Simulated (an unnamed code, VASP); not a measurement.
# Cross-check of HfTe2 between VASP and the unnamed code

Aim: how closely do two programs agree when they are given the same cell, functional and k mesh? The cell is taken from a series of runs on this material, whose earlier steps may have relaxed, scaled, displaced or heated it; both programs get it as it stands.

Calculated with the unnamed code; plane waves, with VASP 6.6.1 beside it; LDA.

## 1. Starting point

The cell holds 3 atoms: 1 Hf and 2 Te. Its edges and angles: a = 3.802 Å, b = 3.745 Å, c = 31.000 Å, α = 90.0°, β = 90.0°, γ = 120.5°. Vacuum lies along c.

Structure file:

```xyz
3
Lattice="3.8019 0.0000 0.0000 -1.9010 3.2267 0.0000 0.0000 0.0000 31.0000" Properties=species:S:1:pos:R:3
Hf    0.0000    2.1290   10.0000
Te    1.9010    1.0866   11.8430
Te    1.9010    1.0866    8.1570
```

## 2. VASP: zone-centre phonons, LDA

Second derivatives magnify differences that forces hide, and they need a tight electronic threshold.

Lines of VASP's logs that name or quote its potential files are left out.

Input file INCAR:

```
SYSTEM = HfTe2
PREC = Accurate
ENCUT = 500
EDIFF = 1E-08
NELM = 120
ISMEAR = 0
SIGMA = 0.02
LREAL = .FALSE.
ALGO = Normal
GGA = PW92
NBANDS = 17
LASPH = .TRUE.
LORBIT = 11
LWAVE = .FALSE.
LCHARG = .FALSE.
ISIF = 2
IBRION = 8
GGA_COMPAT = .FALSE.
NELMDL = -8
KPAR = 2
```

Input file POSCAR:

```
HfTe2
1.0
    3.8019208911      0.0000000000      0.0000000000
   -1.9009604455      3.2267088734      0.0000000000
    0.0000000000      0.0000000000     31.0000000000
Hf Te
1 2
Direct
    0.3299089913      0.6598179826      0.3225806452
    0.6683788376      0.3367576753      0.3820320493
    0.6683788376      0.3367576753      0.2631292411
```

Input file KPOINTS:

```
Automatic mesh
0
Gamma
12 12 1
0 0 0
```

The projector-augmented-wave data sets are Hf_pv and Te (LDA family, release 64).

The run is started by

```
mpirun -np 2 vasp_std
```

Numbers of over 12 decimals in the logs are rounded to 6 here.

Output:

```text
[banner, memory and clock lines left out]
running    2 mpi-ranks, on    1 nodes
 distrk:  each k-point on    1 cores,    2 groups
 distr:  one band on    1 cores,    1 groups

 POSCAR found type information on POSCAR HfTe
 POSCAR found :  2 types and       3 ions
|                                                                             |
|               ----> ADVICE to this user running VASP <----                  |
|                                                                             |
|     You enforced a specific xc type in the INCAR file but a different       |
|     [... a line on the potential file left out ...]
|     I HOPE YOU KNOW WHAT YOU ARE DOING!                                     |
|                                                                             |

 LDA part: xc-table for (Slater(with rela. corr.)+PW92), standard interpolation
 POSCAR, INCAR and KPOINTS ok, starting setup
 FFT: planning ... GRIDC
 FFT: planning ... GRID_SOFT
 FFT: planning ... GRID
 WAVECAR not read
 entering main loop
       N       E                     dE             d eps       ncg     rms          rms(c)
DAV:   1     0.963186516597E+02    0.96319E+02   -0.85409E+03  1830   0.865E+02
DAV:   2    -0.111674342956E+02   -0.10749E+03   -0.10564E+03  2009   0.152E+02
DAV:   3    -0.207643739580E+02   -0.95969E+01   -0.95526E+01  2193   0.448E+01
DAV:   4    -0.210091919687E+02   -0.24482E+00   -0.24453E+00  2449   0.791E+00
DAV:   5    -0.210119276396E+02   -0.27357E-02   -0.27352E-02  2302   0.880E-01
DAV:   6    -0.210120048704E+02   -0.77231E-04   -0.77230E-04  2409   0.102E-01
DAV:   7    -0.210120062418E+02   -0.13714E-05   -0.13713E-05  2335   0.150E-02
DAV:   8    -0.210120062799E+02   -0.38129E-07   -0.38060E-07  2392   0.195E-03    0.449E+01
DAV:   9    -0.202455029356E+02    0.76650E+00   -0.27360E+00  1633   0.691E+00    0.316E+01
DAV:  10    -0.202380277244E+02    0.74752E-02   -0.19746E+00  1829   0.657E+00    0.115E+01
DAV:  11    -0.201060283136E+02    0.13200E+00   -0.62671E-01  1806   0.331E+00    0.887E-01
DAV:  12    -0.201060042649E+02    0.24049E-04   -0.36615E-02  1889   0.904E-01    0.126E+00
DAV:  13    -0.201054703563E+02    0.53391E-03   -0.49322E-03  1779   0.353E-01    0.278E-01
DAV:  14    -0.201056274167E+02   -0.15706E-03   -0.57863E-04  1948   0.127E-01    0.445E-01
[...]
DAV:  25    -0.201065742961E+02   -0.14597E-05   -0.19768E-08  1663   0.447E-04    0.570E-04
DAV:  26    -0.201065767968E+02   -0.25008E-05   -0.52328E-08  1616   0.555E-04    0.553E-04
DAV:  27    -0.201065778411E+02   -0.10443E-05   -0.17396E-08  1545   0.312E-04    0.638E-04
DAV:  28    -0.201065781837E+02   -0.34257E-06   -0.22743E-09  1621   0.136E-04    0.142E-04
DAV:  29    -0.201065783759E+02   -0.19224E-06   -0.87022E-10  1440   0.111E-04    0.151E-04
DAV:  30    -0.201065784354E+02   -0.59448E-07    0.18893E-10  1457   0.566E-05    0.829E-05
DAV:  31    -0.201065784473E+02   -0.11922E-07    0.60274E-10  1230   0.260E-05    0.221E-05
DAV:  32    -0.201065784535E+02   -0.61696E-08    0.63326E-10  1075   0.153E-05
   1 F= -.20106578E+02 E0= -.20106420E+02  d E =-.316976E-03
 Linear response reoptimize wavefunctions to high precision
DAV:   1    -0.201065784549E+02   -0.13829E-08    0.65561E-10  1355   0.788E-06
DAV:   2    -0.201065784549E+02   -0.63665E-10    0.65547E-10   787   0.334E-06
 Linear response DOF=           6
 Linear response progress:
  Degree of freedom:   1/  6
       N       E                     dE             d eps       ncg     rms          rms(c)
RMM:   1    -0.210411127122E+00   -0.21041E+00    0.48626E+00  2722   0.128E+01
RMM:   2    -0.219150990866E+00   -0.87399E-02   -0.39536E-02  3827   0.122E+00    0.720E-01
RMM:   3    -0.218899708998E+00    0.25128E-03   -0.22477E-03  5348   0.215E-01    0.368E-01
RMM:   4    -0.218601578728E+00    0.29813E-03   -0.21898E-04  5452   0.659E-02    0.203E-01
[...]
RMM:   8    -0.218397721606E+00    0.15936E-05    0.63859E-07  5754   0.122E-03    0.138E-03
RMM:   9    -0.218397079145E+00    0.64246E-06    0.41787E-07  5967   0.568E-04    0.196E-04
RMM:  10    -0.218396841233E+00    0.23791E-06    0.12188E-07  6110   0.253E-04    0.834E-05
RMM:  11    -0.218396656139E+00    0.18509E-06    0.41551E-09  5845   0.141E-04    0.259E-05
RMM:  12    -0.218396621005E+00    0.35134E-07    0.24554E-08  5988   0.806E-05    0.431E-05
RMM:  13    -0.218396597717E+00    0.23288E-07   -0.26963E-09  6079   0.481E-05    0.505E-05
RMM:  14    -0.218396543098E+00    0.54619E-07    0.12973E-08  5873   0.355E-05    0.560E-06
RMM:  15    -0.218396563740E+00   -0.20641E-07   -0.55215E-09  5561   0.208E-05    0.772E-06
RMM:  16    -0.218396542642E+00    0.21098E-07    0.89645E-09  5363   0.137E-05    0.444E-06
RMM:  17    -0.218396548372E+00   -0.57306E-08   -0.12661E-10  3588   0.834E-06    0.291E-06
 first order change of Fermi-energy   0.52270E-03
 force on displaced ion       1 direction 1 :  -2.703  -0.005   0.000
 Linear response progress:
  Degree of freedom:   2/  6
       N       E                     dE             d eps       ncg     rms          rms(c)
RMM:   1    -0.209661163503E+00   -0.20966E+00    0.48524E+00  1578   0.128E+01
RMM:   2    -0.218740282237E+00   -0.90791E-02   -0.39352E-02  2226   0.121E+00    0.640E-01
[...]
RMM:   3    -0.265472624370E+00    0.80070E-03   -0.34932E-03  3018   0.265E-01    0.233E-01
RMM:   4    -0.265117222695E+00    0.35540E-03   -0.39768E-04  3147   0.867E-02    0.176E-01
RMM:   5    -0.264876703311E+00    0.24052E-03   -0.10261E-04  3156   0.460E-02    0.856E-02
RMM:   6    -0.264771226633E+00    0.10548E-03   -0.39447E-05  2826   0.277E-02    0.742E-03
RMM:   7    -0.264778434789E+00   -0.72082E-05   -0.73976E-06  3272   0.939E-03    0.106E-02
RMM:   8    -0.264784952790E+00   -0.65180E-05    0.24884E-05  3304   0.426E-03    0.884E-03
RMM:   9    -0.264790179784E+00   -0.52270E-05    0.28858E-05  3052   0.336E-03    0.113E-03
RMM:  10    -0.264789058042E+00    0.11217E-05    0.20657E-05  3124   0.174E-03    0.102E-03
RMM:  11    -0.264788121366E+00    0.93668E-06    0.14945E-05  2885   0.120E-03    0.978E-04
RMM:  12    -0.264787882081E+00    0.23928E-06    0.94557E-06  3145   0.650E-04    0.923E-04
RMM:  13    -0.264787789251E+00    0.92830E-07    0.63836E-06  3064   0.429E-04    0.815E-05
RMM:  14    -0.264787504406E+00    0.28485E-06    0.41070E-06  3010   0.352E-04    0.379E-04
RMM:  15    -0.264787601653E+00   -0.97247E-07    0.27884E-06  3133   0.174E-04    0.367E-04
RMM:  16    -0.264787597130E+00    0.45230E-08    0.16914E-06  3089   0.128E-04    0.181E-04
RMM:  17    -0.264787531855E+00    0.65275E-07    0.10827E-06  3112   0.102E-04    0.215E-04
RMM:  18    -0.264787506484E+00    0.25371E-07    0.64769E-07  3184   0.594E-05    0.169E-04
RMM:  19    -0.264787488178E+00    0.18307E-07    0.39778E-07  3042   0.466E-05    0.154E-05
RMM:  20    -0.264787474453E+00    0.13725E-07    0.21486E-07  3184   0.293E-05    0.579E-05
RMM:  21    -0.264787470889E+00    0.35645E-08    0.14483E-07  2940   0.206E-05    0.228E-05
RMM:  22    -0.264787472278E+00   -0.13891E-08    0.89024E-08  2962   0.118E-05    0.941E-06
 first order change of Fermi-energy   0.14339E-03
 force on displaced ion       1 direction 3 :   0.000   0.002 -12.960
 Linear response progress:
  Degree of freedom:   4/  6
       N       E                     dE             d eps       ncg     rms          rms(c)
RMM:   1    -0.428143410150E-01   -0.42814E-01    0.40194E-02  6146   0.103E+00
RMM:   2    -0.437356725785E-01   -0.92133E-03   -0.19727E-03  4574   0.238E-01    0.348E-01
RMM:   3    -0.438356849940E-01   -0.10001E-03   -0.28021E-04  4366   0.888E-02    0.212E-01
RMM:   4    -0.440875531885E-01   -0.25187E-03   -0.11672E-04  4262   0.555E-02    0.894E-03
RMM:   5    -0.440646389578E-01    0.22914E-04   -0.66730E-06  4607   0.150E-02    0.544E-03
RMM:   6    -0.440508535629E-01    0.13785E-04   -0.11477E-06  4578   0.575E-03    0.264E-03
RMM:   7    -0.440493870883E-01    0.14665E-05   -0.81429E-08  4767   0.157E-03    0.190E-03
RMM:   8    -0.440486754528E-01    0.71164E-06   -0.70610E-09  4888   0.500E-04    0.889E-04
RMM:   9    -0.440490238229E-01   -0.34837E-06   -0.15314E-09  4881   0.178E-04    0.420E-04
RMM:  10    -0.440490943123E-01   -0.70489E-07   -0.77897E-11  4855   0.698E-05    0.104E-04
RMM:  11    -0.440490830295E-01    0.11283E-07    0.10348E-09  4972   0.223E-05    0.127E-05
RMM:  12    -0.440490664802E-01    0.16549E-07   -0.11009E-09  4855   0.120E-05    0.106E-05
RMM:  13    -0.440490600756E-01    0.64045E-08   -0.35670E-09  4606   0.584E-06    0.117E-06
 first order change of Fermi-energy  -0.23912E-03
 force on displaced ion       2 direction 1 :  -1.706   0.015  -0.004
 Linear response progress:
  Degree of freedom:   5/  6
       N       E                     dE             d eps       ncg     rms          rms(c)
RMM:   1    -0.422982541408E-01   -0.42298E-01    0.37631E-02  3564   0.102E+00
RMM:   2    -0.432564371268E-01   -0.95818E-03   -0.18760E-03  2663   0.232E-01    0.289E-01
RMM:   3    -0.433529413923E-01   -0.96504E-04   -0.26747E-04  2507   0.863E-02    0.172E-01
RMM:   4    -0.435756972935E-01   -0.22276E-03   -0.10300E-04  2495   0.545E-02    0.137E-02
RMM:   5    -0.435717766590E-01    0.39206E-05   -0.11207E-05  2769   0.160E-02    0.642E-03
RMM:   6    -0.435579567634E-01    0.13820E-04   -0.66064E-07  2592   0.595E-03    0.459E-03
RMM:   7    -0.435535808634E-01    0.43759E-05   -0.50940E-07  2826   0.225E-03    0.290E-03
RMM:   8    -0.435536899658E-01   -0.10910E-06    0.65324E-08  2783   0.930E-04    0.111E-03
RMM:   9    -0.435528909941E-01    0.79897E-06   -0.38191E-08  2824   0.315E-04    0.274E-04
RMM:  10    -0.435532228349E-01   -0.33184E-06   -0.38937E-09  2665   0.126E-04    0.126E-04
RMM:  11    -0.435532006513E-01    0.22184E-07   -0.15532E-10  2728   0.458E-05    0.186E-05
RMM:  12    -0.435531912507E-01    0.94006E-08    0.49741E-09  2720   0.226E-05    0.136E-05
 first order change of Fermi-energy   0.31876E+00
 force on displaced ion       2 direction 2 :  -0.000  -1.789   0.337
 Linear response progress:
  Degree of freedom:   6/  6
       N       E                     dE             d eps       ncg     rms          rms(c)
RMM:   1    -0.826941293144E-01   -0.82694E-01    0.63984E-02  3512   0.110E+00
RMM:   2    -0.825296456933E-01    0.16448E-03   -0.27082E-03  2789   0.263E-01    0.460E-01
RMM:   3    -0.823344138510E-01    0.19523E-03   -0.49670E-04  2482   0.104E-01    0.253E-01
RMM:   4    -0.823246621769E-01    0.97517E-05   -0.16927E-04  2429   0.572E-02    0.810E-02
RMM:   5    -0.823066354154E-01    0.18027E-04   -0.36681E-05  2442   0.273E-02    0.147E-02
RMM:   6    -0.822973977074E-01    0.92377E-05   -0.21402E-06  2662   0.833E-03    0.825E-03
RMM:   7    -0.822923526844E-01    0.50450E-05   -0.67140E-07  2675   0.385E-03    0.294E-03
RMM:   8    -0.822942322565E-01   -0.18796E-05   -0.90874E-08  2569   0.148E-03    0.235E-03
RMM:   9    -0.822957328974E-01   -0.15006E-05   -0.27822E-08  2744   0.786E-04    0.811E-04
RMM:  10    -0.822963468331E-01   -0.61394E-06   -0.22828E-08  2574   0.448E-04    0.261E-04
RMM:  11    -0.822968399128E-01   -0.49308E-06   -0.41936E-09  2746   0.239E-04    0.122E-04
RMM:  12    -0.822978011828E-01   -0.96127E-06   -0.30848E-08  2731   0.403E-04    0.321E-04
RMM:  13    -0.822980312714E-01   -0.23009E-06   -0.79443E-09  2821   0.169E-04    0.931E-05
RMM:  14    -0.822982710432E-01   -0.23977E-06   -0.55362E-09  2716   0.143E-04    0.104E-04
RMM:  15    -0.822983842766E-01   -0.11323E-06   -0.11936E-08  2863   0.150E-04    0.108E-04
RMM:  16    -0.822983771292E-01    0.71475E-08   -0.16517E-08  2668   0.284E-05    0.518E-05
 first order change of Fermi-energy   0.64287E+00
 force on displaced ion       2 direction 3 :   0.000   0.371  -9.178
 Linear response finished
```

OUTCAR, selected parts (step 2):

```text
ion  position               nearest neighbor table
   1  0.330  0.660  0.323-   3 2.85   2 2.85   3 2.85   2 2.85   3 2.86   2 2.86
   2  0.668  0.337  0.382-   1 2.85   1 2.85   1 2.86
   3  0.668  0.337  0.263-   1 2.85   1 2.85   1 2.86

  LATTYP: Found a base centered orthorhombic cell.
 ALAT       =     3.8019208911
 B/A-ratio  =     1.6974097914
 C/A-ratio  =     8.1537730237

 Subroutine GETGRP returns: Found  4 space group operations
 (whereof  2 operations were pure point group operations)

The static configuration has the point symmetry C_1h.
 The point group associated with its full space group is C_2v.

 Found     43 irreducible k-points:

   k-points           NKPTS =     43   k-points in BZ     NKDIM =     43   number of bands    NBANDS=     17

   dimension x,y,z NGX =    28 NGY =   28 NGZ =  240
   dimension x,y,z NGXF=    56 NGYF=   56 NGZF=  480

   ENCUT  =  500.0 eV  36.75 Ry    6.06 a.u.   6.93  6.83 56.52*2*pi/ulx,y,z

   NELECT =      22.0000    total number of electrons

 k-points in reciprocal lattice and weights: Automatic mesh
   0.00000000  0.00000000  0.00000000       0.007
   0.08333333 -0.00000000  0.00000000       0.028
   0.16666667 -0.00000000  0.00000000       0.028
   0.25000000  0.00000000  0.00000000       0.028
   0.33333333  0.00000000  0.00000000       0.028
   0.41666667 -0.00000000  0.00000000       0.028
   0.50000000  0.00000000  0.00000000       0.014
   0.00000000  0.08333333  0.00000000       0.014
   0.08333333  0.08333333  0.00000000       0.028
[...]
0.16666667  0.41666667  0.00000000       0.014
   0.00000000  0.50000000  0.00000000       0.007

 average (electrostatic) potential at core
       1 -45.7923       2 -97.2817       3 -97.2817

  Total        0.3855722      0.7598914      0.0535090      0.0000000      0.0000000      0.0000000
  in kB        1.6243953      3.2013826      0.2254305      0.0000000      0.0000000      0.0000000
  external PRESSURE =       1.6837361 kB  Pullay stress =       0.0000000 kB

  energy-cutoff  :      500.00
  volume of cell :      380.30
      direct lattice vectors                 reciprocal lattice vectors
     3.801920891  0.000000000  0.000000000     0.263024936  0.154956651  0.000000000
    -1.900960445  3.226708873  0.000000000     0.000000000  0.309913302  0.000000000
     0.000000000  0.000000000 31.000000000     0.000000000  0.000000000  0.032258065

 POSITION                                       TOTAL-FORCE (eV/Angst)
 -----------------------------------------------------------------------------------
      0.00000      2.12904     10.00000         0.000000      0.000271      0.000000
      1.90096      1.08662     11.84299        -0.000000     -0.000136      0.016515
      1.90096      1.08662      8.15701        -0.000000     -0.000136     -0.016515
 -----------------------------------------------------------------------------------
    total drift:                                0.000000      0.000308     -0.000001

 Eigenvectors and eigenvalues of the dynamical matrix
 ----------------------------------------------------

   1 f  =    5.491528 THz    34.504285 2PiTHz  183.177642 cm-1    22.711123 meV
             X         Y         Z           dx          dy          dz
      0.000000  2.129041 10.000000     0.000000   -0.000000   -0.767106
      1.900960  1.086619 11.842994    -0.000000   -0.008031    0.453552
      1.900960  1.086619  8.157006     0.000000    0.008031    0.453552

   2 f  =    4.795481 THz    30.130895 2PiTHz  159.960027 cm-1    19.832507 meV
             X         Y         Z           dx          dy          dz
      0.000000  2.129041 10.000000     0.000000    0.102902   -0.000000
      1.900960  1.086619 11.842994    -0.000000   -0.060241    0.700769
      1.900960  1.086619  8.157006    -0.000000   -0.060241   -0.700769

   3 f  =    3.031437 THz    19.047083 2PiTHz  101.117869 cm-1    12.537012 meV
             X         Y         Z           dx          dy          dz
      0.000000  2.129041 10.000000     0.000000    0.758724    0.000000
      1.900960  1.086619 11.842994    -0.000000   -0.450828   -0.094461
      1.900960  1.086619  8.157006    -0.000000   -0.450828    0.094461

   4 f  =    2.474678 THz    15.548859 2PiTHz   82.546364 cm-1    10.234440 meV
             X         Y         Z           dx          dy          dz
      0.000000  2.129041 10.000000     0.777465   -0.000000    0.000000
      1.900960  1.086619 11.842994    -0.444718    0.000000    0.000000
      1.900960  1.086619  8.157006    -0.444718    0.000000   -0.000000

   5 f  =    2.028262 THz    12.743948 2PiTHz   67.655548 cm-1     8.388215 meV
             X         Y         Z           dx          dy          dz
      0.000000  2.129041 10.000000    -0.000000    0.000000   -0.000000
      1.900960  1.086619 11.842994     0.707107    0.000000    0.000000
      1.900960  1.086619  8.157006    -0.707107   -0.000000    0.000000

   6 f  =    1.716781 THz    10.786851 2PiTHz   57.265638 cm-1     7.100031 meV
             X         Y         Z           dx          dy          dz
      0.000000  2.129041 10.000000    -0.000000    0.000000   -0.008728
      1.900960  1.086619 11.842994    -0.000000    0.707061    0.005139
      1.900960  1.086619  8.157006     0.000000   -0.707061    0.005139

   7 f/i=    0.000500 THz     0.003144 2PiTHz    0.016690 cm-1     0.002069 meV
             X         Y         Z           dx          dy          dz
      0.000000  2.129041 10.000000    -0.000000   -0.000000    0.641461
      1.900960  1.086619 11.842994    -0.000000    0.000017    0.542461
      1.900960  1.086619  8.157006    -0.000000   -0.000017    0.542461

   8 f/i=    0.007752 THz     0.048709 2PiTHz    0.258587 cm-1     0.032061 meV
             X         Y         Z           dx          dy          dz
      0.000000  2.129041 10.000000     0.000000   -0.643234   -0.000000
      1.900960  1.086619 11.842994     0.000000   -0.541410    0.000685
      1.900960  1.086619  8.157006     0.000000   -0.541410   -0.000685

   9 f/i=    0.040390 THz     0.253780 2PiTHz    1.347275 cm-1     0.167041 meV
             X         Y         Z           dx          dy          dz
      0.000000  2.129041 10.000000     0.628927    0.000000    0.000000
      1.900960  1.086619 11.842994     0.549751    0.000000    0.000000
      1.900960  1.086619  8.157006     0.549751    0.000000    0.000000

 ELASTIC MODULI CONTR FROM IONIC RELAXATION (kBar)
 Direction    XX          YY          ZZ          XY          YZ          ZX
 --------------------------------------------------------------------------------
 XX         -52.6223     -4.1740   -118.3963     -0.0000     -0.0000     -0.0000
 YY          -4.1740   -168.5994   -120.0581     -0.0000      0.0000     -0.0000
 ZZ        -118.3963   -120.0581   -339.1666     -0.0000      0.0000     -0.0000
 XY          -0.0000     -0.0000     -0.0000    -84.0581     -0.0000      0.0000
 YZ          -0.0000      0.0000      0.0000     -0.0000    -36.3042     -0.0000
 ZX          -0.0000     -0.0000     -0.0000      0.0000     -0.0000    -53.8142
 --------------------------------------------------------------------------------
```

(Continued in part 2 of 2.)

[Lines on the potential files, build, host, timing and source positions are cut from VASP's logs without a mark.]

[Logs are printed without paths, hosts, clocks, repeated set-up lines and the standing remarks that a program may print on its own settings, such as how far it seeks lower states.]

[Hosts, paths, dates, database ids (printed as entryN), source tags and the programs' standing remarks are cut or masked in the printed files.]

[VASP runs that did not converge can be left out without a line of their own.]
